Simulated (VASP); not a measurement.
Data:

```xyz
63
Lattice="11.5674 0.0000 0.0000 0.0000 11.5674 0.0000 0.0000 0.0000 11.5674" Properties=species:S:1:pos:R:3 pbc="T T T"
Ge     5.7837     0.0000     0.0000
Ge     7.2296     1.4459     1.4459
Ge     8.6755     2.8918     0.0000
Ge    10.1215     4.3378     1.4459
Ge     8.6755     0.0000     2.8918
Ge    10.1215     1.4459     4.3378
Ge     0.0000     0.0000     0.0000
Ge     1.4459     1.4459     1.4459
Ge     2.8918     2.8918     0.0000
Ge     4.3378     4.3378     1.4459
Ge     5.7837     5.7837     0.0000
Ge     7.2296     7.2296     1.4459
Ge     8.6755     8.6755     0.0000
Ge    10.1215    10.1215     1.4459
Ge     2.8918     0.0000     2.8918
Ge     4.3378     1.4459     4.3378
Ge     5.7750     2.8575     2.8608
Ge     8.6446     5.8197     2.9112
Ge    10.1215     7.2296     4.3378
Ge     5.7837     0.0000     5.7837
Ge     7.2296     1.4459     7.2296
Ge     8.6320     2.8666     5.7355
Ge    10.1215     4.3378     7.2296
Ge     8.6755     0.0000     8.6755
Ge    10.1215     1.4459    10.1215
Ge     0.0000     5.7837     0.0000
Ge     1.4459     7.2296     1.4459
Ge     2.8918     8.6755     0.0000
Ge     4.3378    10.1215     1.4459
Ge     0.0000     2.8918     2.8918
Ge     1.4459     4.3378     4.3378
Ge     2.8918     5.7837     2.8918
Ge     4.3378     7.2296     4.3378
Ge     5.7837     8.6755     2.8918
Ge     7.2296    10.1215     4.3378
Ge     0.0000     0.0000     5.7837
Ge     1.4459     1.4459     7.2296
Ge     2.8918     2.8918     5.7837
Ge     4.3378     4.3378     7.2296
Ge     7.2296     7.2296     7.2296
Ge     8.6755     8.6755     5.7837
Ge    10.1215    10.1215     7.2296
Ge     2.8918     0.0000     8.6755
Ge     4.3378     1.4459    10.1215
Ge     5.7837     2.8918     8.6755
Ge     7.2296     4.3378    10.1215
Ge     8.6755     5.7837     8.6755
Ge    10.1215     7.2296    10.1215
Ge     0.0000     8.6755     2.8918
Ge     1.4459    10.1215     4.3378
Ge     0.0000     5.7837     5.7837
Ge     1.4459     7.2296     7.2296
Ge     2.8918     8.6755     5.7837
Ge     4.3378    10.1215     7.2296
Ge     0.0000     2.8918     8.6755
Ge     1.4459     4.3378    10.1215
Ge     2.8918     5.7837     8.6755
Ge     4.3378     7.2296    10.1215
Ge     5.7837     8.6755     8.6755
Ge     7.2296    10.1215    10.1215
Ge     0.0000     8.6755     8.6755
Ge     1.4459    10.1215    10.1215
Sb     5.7550     5.7968     5.7481
```
Cell charge -2.

The numbers are results of PBE GGA, VASP's PBE PAW potentials (set 64) (plane waves; VASP 6.6.1), not measurements. Numerical set-up: PREC = Normal, LREAL = Auto, ISYM = 0, NELECT = 255.0, EDIFF = 1E-5, 400 eV cut-off, 1×1×1 Γ-centred mesh, Gaussian smearing of 0.050 eV, potentials Ge Sb. Starting moments (MAGMOM): 63*0.0476. The cell's moment is fixed (NUPDOWN = 3): this is a high-spin state (quartet), set by hand and not shown to be the ground state. The low-spin state (doublet, 1 μB) may lie lower and relax differently.

The cell is charged, with a uniform compensating background. The supercell is sampled at Γ alone, which is coarse: total energies, pressure and levels can be off, energies of defects by several tenths of an eV.

**Question.** The ions are relaxed. Predict the relaxed structure.

**Answer.** 
```xyz
63
Lattice="11.5674 0.0000 0.0000 0.0000 11.5674 0.0000 0.0000 0.0000 11.5674" Properties=species:S:1:pos:R:3 pbc="T T T"
Ge     5.7631     0.0139     0.0101
Ge     7.2403     1.4665     1.4685
Ge     8.6697     2.8989     0.0069
Ge    10.0939     4.3301     1.4737
Ge     8.6724     0.0014     2.8932
Ge    10.0929     1.4698     4.3258
Ge     0.0032    11.5640    11.5608
Ge     1.4292     1.4477     1.4455
Ge     2.8893     2.8753     0.0076
Ge     4.3630     4.3388     1.4592
Ge     5.7930     5.7749     0.0029
Ge     7.2254     7.2044     1.4623
Ge     8.6916     8.6729     0.0077
Ge    10.1236    10.1318     1.4419
Ge     2.8889     0.0119     2.8738
Ge     4.3628     1.4594     4.3407
Ge     5.8441     2.9639     2.9647
Ge     8.5919     5.7197     2.9734
Ge    10.1029     7.2035     4.3405
Ge     5.7923     0.0006     5.7745
Ge     7.2251     1.4630     7.2001
Ge     8.5895     2.9735     5.7110
Ge    10.1012     4.3390     7.1975
Ge     8.6915     0.0147     8.6745
Ge    10.1205     1.4482    10.1354
Ge    11.5498     5.8027     0.0126
Ge     1.4506     7.2295     1.4426
Ge     2.8845     8.6806    11.5653
Ge     4.3336    10.1167     1.4418
Ge    11.5595     2.8981     2.8980
Ge     1.4540     4.3289     4.3285
Ge     2.8856     5.7749     2.8798
Ge     4.3039     7.2622     4.2864
Ge     5.7882     8.6839     2.8804
Ge     7.2386    10.1127     4.3281
Ge    11.5509     0.0158     5.8025
Ge     1.4502     1.4453     7.2291
Ge     2.8864     2.8823     5.7755
Ge     4.3055     4.2895     7.2611
Ge     7.2776     7.2622     7.2588
Ge     8.6863     8.6835     5.7767
Ge    10.1225    10.1180     7.2316
Ge     2.8838    11.5667     8.6783
Ge     4.3342     1.4444    10.1122
Ge     5.7907     2.8823     8.6807
Ge     7.2380     4.3287    10.1134
Ge     8.6831     5.7739     8.6777
Ge    10.1209     7.2286    10.1109
Ge    11.5558     8.6727     2.8740
Ge     1.4305    10.1343     4.3345
Ge    11.5624     5.7737     5.7726
Ge     1.4202     7.2252     7.2261
Ge     2.8694     8.6932     5.8185
Ge     4.3387    10.1421     7.2255
Ge    11.5523     2.8758     8.6712
Ge     1.4294     4.3350    10.1313
Ge     2.8709     5.8196     8.6946
Ge     4.3397     7.2258    10.1445
Ge     5.7454     8.6932     8.6938
Ge     7.2321    10.1335    10.1306
Ge    11.5665     8.6810     8.6808
Ge     1.4493    10.1170    10.1162
Sb     6.0147     5.5523     5.5500
```
Cell charge -2. The cell ends with 3.00 μB, on the first 30 sites 0.03 0.03 0.02 0.03 0.02 0.03 0.02 0.03 0.04 0.03 0.02 0.03 0.04 0.03 0.04 0.03 0.04 0.04 0.03 0.02 0.03 0.04 0.03 0.04 0.03 0.03 0.04 0.02 0.04 0.02 μB.

**Question.** How much energy does the relaxation gain?

**Answer.** The energy (σ→0) changes by -9.7 meV/atom, in 17 ionic steps.

```tsv
step	E(σ→0) (eV)	max force (eV/Å)	pressure (GPa)	volume (Å³)
1	-266.7397	1.974	4.19	1547.77
2	-267.1462	0.912	4.06	1547.77
3	-267.2104	0.557	4.00	1547.77
4	-267.2107	0.568	4.00	1547.77
5	-267.2620	0.359	3.95	1547.77
6	-267.2799	0.252	3.91	1547.77
7	-267.2801	0.252	3.90	1547.77
8	-267.2993	0.191	3.87	1547.77
9	-267.3090	0.133	3.81	1547.77
10	-267.3237	0.106	3.77	1547.77
11	-267.3290	0.097	3.73	1547.77
12	-267.3295	0.095	3.72	1547.77
13	-267.3399	0.061	3.68	1547.77
14	-267.3422	0.061	3.65	1547.77
15	-267.3464	0.035	3.63	1547.77
16	-267.3466	0.042	3.62	1547.77
17	-267.3477	0.020	3.62	1547.77
```

The cell is a supercell with a defect, built from Ge (diamond): Sb_Ge-vac_Ge, charge -2.
